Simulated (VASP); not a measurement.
OSZICAR of a VASP run on Mo:

OSZICAR:
```
       N       E                     dE             d eps       ncg     rms           ort
SDA:   1    -0.472631237407E+01   -0.47263E+01    0.00000E+00    14   0.581E-02   0.000E+00
CGA:   2    -0.472788820761E+01   -0.15758E-02   -0.15758E-02    14   0.268E-02   0.129E-05
CGA:   3    -0.472814808489E+01   -0.25988E-03   -0.25756E-03    14   0.671E-03  -0.208E-04
CGA:   4    -0.472823821254E+01   -0.90128E-04   -0.90295E-04    14   0.394E-03   0.298E-05
CGA:   5    -0.472829700379E+01   -0.58791E-04   -0.59062E-04    14   0.105E-03   0.694E-05
CGA:   6    -0.472831283007E+01   -0.15826E-04   -0.15771E-04    14   0.523E-04  -0.145E-05
CGA:   7    -0.472832258851E+01   -0.97584E-05   -0.97872E-05    14   0.222E-04  -0.375E-05
CGA:   8    -0.472832600335E+01   -0.34148E-05   -0.34080E-05    14   0.796E-05  -0.407E-06
CGA:   9    -0.472832734466E+01   -0.13413E-05   -0.13514E-05    14   0.286E-05   0.122E-05
SDA:  10    -0.472832782839E+01   -0.48373E-06   -0.50744E-06    14   0.897E-06   0.889E-06
   1 F= -.47283278E+01 E0= -.47283278E+01  d E =-.692442E-57  mag=     6.0000
```

Q: Which electronic solver shows in the log?

A: It is steepest descent (the opening step of the all-band solvers) and then all-band conjugate gradients (ALGO = All or Conjugate). The INCAR had ALGO = All.

Q: How was spin treated?

A: Collinear spin (ISPIN = 2): the summary line carries one mag value, 6.00 μB in the cell.

Q: Can the final energy be trusted as converged?

A: The calculation finished and met its thresholds. It stopped with EDIFF = 1E-6, NELM = 200 (RPBE GGA, plane waves, VASP's PBE PAW potentials (set 64)).

The cell is a free atom in a box. The total moment is imposed (NUPDOWN = 6), and it is that of the Mo atom's septet ground state (4d⁵5s¹).
